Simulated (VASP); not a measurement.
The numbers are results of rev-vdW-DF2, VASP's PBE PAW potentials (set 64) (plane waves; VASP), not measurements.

The input files of a VASP run:

POSCAR:
```
NbC
1
    0.0000000000     2.2350000000     2.2350000000
    2.2350000000     0.0000000000     2.2350000000
    2.2350000000     2.2350000000     0.0000000000
Nb C
1 1
Direct
  0.0000000000   0.0000000000   0.0000000000
  0.5000000000   0.5000000000   0.5000000000
```

**INCAR**
```
SYSTEM  =  NbC
PREC  =  Accurate; ENCUT  =  520; LREAL  =  .False.
LASPH  =  .True.
EDIFF  =  1E-6; NELM  =  100; ALGO  =  Normal
LMAXMIX  =  4
ISMEAR  =  1; SIGMA  =  0.1
GGA  =  MK; LUSE_VDW  =  .True.; AGGAC  =  0.0
PARAM1  =  0.1234568; PARAM2  =  0.7114; ZAB_VDW  =  -1.8867
IBRION  =  2; NSW  =  60; ISIF  =  3
EDIFFG  =  -0.01
LWAVE  =  .False.; LCHARG  =  .False.
```

### KPOINTS
```
Automatic
0
gamma
 13 13 13
0 0 0
```

POTCAR, in this order: Nb_sv C (PBE.64 set). Program: vasp_std.

Output of the run:

File OSZICAR:
```
       N       E                     dE             d eps       ncg     rms          rms(c)
DAV:   1     0.156360940753E+03    0.15636E+03   -0.92846E+03  2024   0.142E+03
DAV:   2    -0.110741440939E+02   -0.16744E+03   -0.16069E+03  2268   0.501E+02
DAV:   3    -0.206232494544E+02   -0.95491E+01   -0.90044E+01  2992   0.946E+01
DAV:   4    -0.211751519465E+02   -0.55190E+00   -0.54628E+00  3004   0.230E+01
DAV:   5    -0.211958076528E+02   -0.20656E-01   -0.20658E-01  3200   0.369E+00    0.132E+01
DAV:   6    -0.175186979521E+02    0.36771E+01   -0.19844E+01  3116   0.387E+01    0.398E+00
DAV:   7    -0.173752108444E+02    0.14349E+00   -0.83166E-01  2912   0.977E+00    0.236E+00
DAV:   8    -0.173721191695E+02    0.30917E-02   -0.11267E-01  3068   0.394E+00    0.773E-01
DAV:   9    -0.173696335748E+02    0.24856E-02   -0.15601E-02  2984   0.135E+00    0.321E-01
DAV:  10    -0.173700140953E+02   -0.38052E-03   -0.10040E-03  2888   0.429E-01    0.700E-02
DAV:  11    -0.173699842093E+02    0.29886E-04   -0.20310E-04  2860   0.117E-01    0.220E-02
DAV:  12    -0.173699854688E+02   -0.12596E-05   -0.12278E-05  3104   0.394E-02    0.643E-03
DAV:  13    -0.173699851080E+02    0.36085E-06   -0.84322E-07  1700   0.152E-02
   1 F= -.17369985E+02 E0= -.17370155E+02  d E =-.173700E+02
       N       E                     dE             d eps       ncg     rms          rms(c)
DAV:   1    -0.173710317666E+02   -0.10463E-02   -0.38110E-02  2148   0.312E+00    0.269E-01
DAV:   2    -0.173701026794E+02    0.92909E-03   -0.34251E-03  2516   0.886E-01    0.978E-02
DAV:   3    -0.173699133817E+02    0.18930E-03   -0.64934E-04  3516   0.266E-01    0.306E-02
DAV:   4    -0.173699240378E+02   -0.10656E-04   -0.77069E-05  3512   0.759E-02    0.254E-02
DAV:   5    -0.173699386424E+02   -0.14605E-04   -0.27304E-05  3732   0.387E-02    0.886E-03
DAV:   6    -0.173699397596E+02   -0.11171E-05   -0.77376E-06  2352   0.242E-02    0.626E-03
DAV:   7    -0.173699395246E+02    0.23496E-06   -0.31119E-06  2328   0.215E-02
   2 F= -.17369940E+02 E0= -.17370107E+02  d E =0.455834E-04
       N       E                     dE             d eps       ncg     rms          rms(c)
DAV:   1    -0.173704317944E+02   -0.49203E-03   -0.14461E-02  2120   0.192E+00    0.169E-01
DAV:   2    -0.173700695512E+02    0.36224E-03   -0.13015E-03  2512   0.547E-01    0.606E-02
DAV:   3    -0.173699975900E+02    0.71961E-04   -0.25338E-04  3540   0.166E-01    0.187E-02
DAV:   4    -0.173700036734E+02   -0.60834E-05   -0.28903E-05  3472   0.461E-02    0.156E-02
DAV:   5    -0.173700120545E+02   -0.83811E-05   -0.11267E-05  3636   0.251E-02    0.525E-03
DAV:   6    -0.173700135582E+02   -0.15037E-05   -0.25501E-06  2052   0.140E-02    0.344E-03
DAV:   7    -0.173700132238E+02    0.33445E-06   -0.78573E-07  1128   0.132E-02
   3 F= -.17370013E+02 E0= -.17370182E+02  d E =-.281158E-04
```

File OUTCAR:
```
------------------------ aborting loop because EDIFF is reached ----------------------------------------
  FORCE on cell =-STRESS in cart. coord.  units (eV):
  Direction    XX          YY          ZZ          XY          YZ          ZX
  --------------------------------------------------------------------------------------
  Total       -0.0003861     -0.0003861     -0.0003861      0.0000000     -0.0000000      0.0000000
  in kB       -0.0276728     -0.0276728     -0.0276728      0.0000000     -0.0000000      0.0000000
  external PRESSURE =      -0.0276728 kB  Pullay stress =       0.0000000 kB
  volume of cell :       22.35
      direct lattice vectors                 reciprocal lattice vectors
     0.000000000  2.235858583  2.235858583    -0.223627739  0.223627739  0.223627739
     2.235858583 -0.000000000  2.235858583     0.223627739 -0.223627739  0.223627739
     2.235858583  2.235858583  0.000000000     0.223627739  0.223627739 -0.223627739
  FREE ENERGIE OF THE ION-ELECTRON SYSTEM (eV)
  ---------------------------------------------------
  free  energy   TOTEN  =       -17.3700132238 eV

  energy  without entropy=      -17.3705206634  energy(sigma->0) =      -17.37018237

 reached required accuracy - stopping structural energy minimisation
```
(Selected blocks of OUTCAR.)

CONTCAR:
```
NbC
   1.00000000000000
     0.0000000000000000    2.2358585826236821    2.2358585826236821
     2.2358585826236821   -0.0000000000000000    2.2358585826236821
     2.2358585826236821    2.2358585826236821    0.0000000000000000
  Nb              C
     1     1
Direct
     0.0000000000000000    0.0000000000000000    0.0000000000000000
     0.5000000000000000    0.5000000000000000    0.5000000000000000
```

The compound is NbC in the rock salt structure. This run relaxes it. Symmetry was kept, so distortions that lower it aren't found. The electron count is odd and the run is not spin-polarised, which forces a metal.
